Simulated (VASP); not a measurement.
Computed with PBE GGA, VASP's PBE PAW potentials (set 64) (plane waves; VASP).

VASP ran on this input.

### INCAR
```
! general
SYSTEM  = Ni
PREC    = Accurate
ENCUT   = 400
LREAL   = F
LASPH   = T

! electronic loop
EDIFF   = 1E-6
NELM    = 100
ALGO    = Normal
LMAXMIX = 4

! smearing
ISMEAR  = 1
SIGMA   = 0.1

! functional
GGA     = PE

! spin
ISPIN   = 2
MAGMOM  = 0.8
NUPDOWN = 0

! ions
ISIF    = 2

! output
LWAVE   = F
LCHARG  = F
LORBIT  = 10
```

**KPOINTS**
```
Automatic
0
G
 16 16 16
0 0 0
```

### POSCAR
```
Ni
1
    0.0000000000     1.7554010000     1.7979990000
    1.7951370000     0.0000000000     1.7979990000
    1.7951370000     1.7554010000     0.0000000000
Ni
1
Direct
  0.0000000000   0.0000000000   0.0000000000
```

POTCAR, in this order: Ni (PBE.64 set). Program: vasp_std.

Output

### OSZICAR
```
       N       E                     dE             d eps       ncg     rms          rms(c)
DAV:   1     0.186784897537E+02    0.18678E+02   -0.40853E+03 23212   0.116E+03
DAV:   2    -0.599223732769E+01   -0.24671E+02   -0.23885E+02 22525   0.150E+02
DAV:   3    -0.631415775202E+01   -0.32192E+00   -0.32116E+00 25196   0.222E+01
DAV:   4    -0.631711353758E+01   -0.29558E-02   -0.29554E-02 25036   0.188E+00
DAV:   5    -0.631719208005E+01   -0.78542E-04   -0.78540E-04 25240   0.258E-01    0.106E+01
DAV:   6    -0.579771721367E+01    0.51947E+00   -0.18354E+01 23582   0.680E+01    0.668E+00
DAV:   7    -0.541344488750E+01    0.38427E+00   -0.35540E+00 23664   0.274E+01    0.157E+00
DAV:   8    -0.539712490011E+01    0.16320E-01   -0.26391E-02 32834   0.193E+00    0.611E-01
DAV:   9    -0.539606391773E+01    0.10610E-02   -0.10565E-03 31642   0.269E-01    0.162E-01
DAV:  10    -0.539579087923E+01    0.27304E-03   -0.39676E-04 30670   0.157E-01    0.518E-02
DAV:  11    -0.539579552412E+01   -0.46449E-05   -0.58281E-06 23983   0.346E-02    0.231E-02
DAV:  12    -0.539579602716E+01   -0.50304E-06   -0.61482E-07 14041   0.860E-03
   1 F= -.53957960E+01 E0= -.53948328E+01  d E =-.288968E-02  mag=    -0.0000
```

OUTCAR:
```
------------------------ aborting loop because EDIFF is reached ----------------------------------------
  FORCE on cell =-STRESS in cart. coord.  units (eV):
  Direction    XX          YY          ZZ          XY          YZ          ZX
  --------------------------------------------------------------------------------------
  Total       -0.6554699     -0.5762352     -0.6626183     -0.0000000      0.0000000      0.0000000
  in kB      -92.6765752    -81.4736112    -93.6872752     -0.0000000      0.0000000      0.0000000
  external PRESSURE =     -89.2791539 kB  Pullay stress =       0.0000000 kB
  volume of cell :       11.33
      direct lattice vectors                 reciprocal lattice vectors
     0.000000000  1.755401000  1.797999000    -0.278530274  0.284835203  0.278086918
     1.795137000  0.000000000  1.797999000     0.278530274 -0.284835203  0.278086918
     1.795137000  1.755401000  0.000000000     0.278530274  0.284835203 -0.278086918
 POSITION                                       TOTAL-FORCE (eV/Angst)
 -----------------------------------------------------------------------------------
      0.00000      0.00000      0.00000         0.000000      0.000000      0.000000
 -----------------------------------------------------------------------------------
    total drift:                                0.000000     -0.000000     -0.000000
  FREE ENERGIE OF THE ION-ELECTRON SYSTEM (eV)
  ---------------------------------------------------
  free  energy   TOTEN  =        -5.3957960272 eV

  energy  without entropy=       -5.3929063477  energy(sigma->0) =       -5.39483280

 total charge

# of ion       s       p       d       tot
------------------------------------------
    1        0.476   0.458   8.307   9.241

 magnetization (x)

# of ion       s       p       d       tot
------------------------------------------
    1        0.000  -0.000   0.000   0.000
```
(Selected blocks of OUTCAR.)

The compound is Ni in the fcc structure. The cell was not relaxed at this level and is strained from cubic to face-centred orthorhombic. NUPDOWN = 0 holds the total moment at zero, so this is a non-magnetic state, not the ferromagnetic ground state of Ni. The run is one of a series of settings (NUPDOWN = 0 against the base run), some of them coarse on purpose.
